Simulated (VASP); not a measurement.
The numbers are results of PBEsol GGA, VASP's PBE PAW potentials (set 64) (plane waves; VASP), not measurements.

The input files of a VASP run:

File POSCAR:
```
F
1
   -0.0000000000     1.6542357691     1.6542357691
    1.6542357691    -0.0000000000     1.6542357691
    1.6542357691     1.6542357691    -0.0000000000
F
1
Direct
  0.0000000000   0.0000000000   0.0000000000
```

**INCAR**
```
SYSTEM = F
PREC = Accurate
ENCUT = 520
EDIFF = 1E-7
NELM = 100
ALGO = Normal
LREAL = .FALSE.
LASPH = .TRUE.
ISMEAR = -5
GGA = PS
LWAVE = .FALSE.
LCHARG = .TRUE.
LORBIT = 11
NEDOS = 601
ISIF = 2
```

File KPOINTS:
```
K-points
0
G
 21 21 21
0 0 0
```

POTCAR, in this order: F (PBE.64 set). Program: vasp_std.

Output of the run:

File OSZICAR:
```
       N       E                     dE             d eps       ncg     rms          rms(c)
DAV:   1     0.856205358835E+01    0.85621E+01   -0.39156E+03  4515   0.879E+02
DAV:   2    -0.898240571855E+00   -0.94603E+01   -0.93019E+01  4620   0.113E+02
DAV:   3    -0.926830008047E+00   -0.28589E-01   -0.28458E-01  4830   0.705E+00
DAV:   4    -0.926848274031E+00   -0.18266E-04   -0.18251E-04  4739   0.180E-01
DAV:   5    -0.926848294656E+00   -0.20625E-07   -0.20316E-07  4984   0.502E-03    0.401E-01
DAV:   6    -0.924008837338E+00    0.28395E-02   -0.97565E-03  4088   0.102E+00    0.114E-01
DAV:   7    -0.923952633712E+00    0.56204E-04   -0.94146E-04  4389   0.325E-01    0.436E-02
DAV:   8    -0.923998406365E+00   -0.45773E-04   -0.18104E-05  4130   0.625E-02    0.182E-03
DAV:   9    -0.923998066232E+00    0.34013E-06   -0.46531E-08  4865   0.298E-03    0.690E-04
DAV:  10    -0.923998019073E+00    0.47159E-07   -0.62146E-08  4130   0.292E-03
   1 F= -.92399802E+00 E0= -.92399802E+00  d E =0.000000E+00
```

File OUTCAR:
```
------------------------ aborting loop because EDIFF is reached ----------------------------------------
  FORCE on cell =-STRESS in cart. coord.  units (eV):
  Direction    XX          YY          ZZ          XY          YZ          ZX
  --------------------------------------------------------------------------------------
  Total       -0.0096308     -0.0096308     -0.0096308     -0.0000000     -0.0000000     -0.0000000
  in kB       -1.7043270     -1.7043270     -1.7043270     -0.0000000     -0.0000000     -0.0000000
  external PRESSURE =      -1.7043270 kB  Pullay stress =       0.0000000 kB
  volume of cell :        9.05
      direct lattice vectors                 reciprocal lattice vectors
     0.000000000  1.654235769  1.654235769    -0.302254376  0.302254376  0.302254376
     1.654235769  0.000000000  1.654235769     0.302254376 -0.302254376  0.302254376
     1.654235769  1.654235769  0.000000000     0.302254376  0.302254376 -0.302254376
 POSITION                                       TOTAL-FORCE (eV/Angst)
 -----------------------------------------------------------------------------------
      0.00000      0.00000      0.00000        -0.000000     -0.000000      0.000000
 -----------------------------------------------------------------------------------
    total drift:                                0.000000     -0.000000      0.000000
  FREE ENERGIE OF THE ION-ELECTRON SYSTEM (eV)
  ---------------------------------------------------
  free  energy   TOTEN  =        -0.9239980191 eV

  energy  without entropy=       -0.9239980191  energy(sigma->0) =       -0.92399802

 total charge

# of ion       s       p       d       tot
------------------------------------------
    1        1.771   3.985   0.000   5.756
```
(Selected blocks of OUTCAR.)

For a metal the tetrahedron method with Blöchl corrections gives inexact stress and forces.

The structure was generated: F was put into the fcc type (Fm-3m), a hypothetical crystal of single atoms, whereas real solid fluorine consists of F2 molecules. The run is not spin-polarised, so a magnetic state, which may lie lower, was not tried. It was relaxed first, which changed the volume by -10 %.
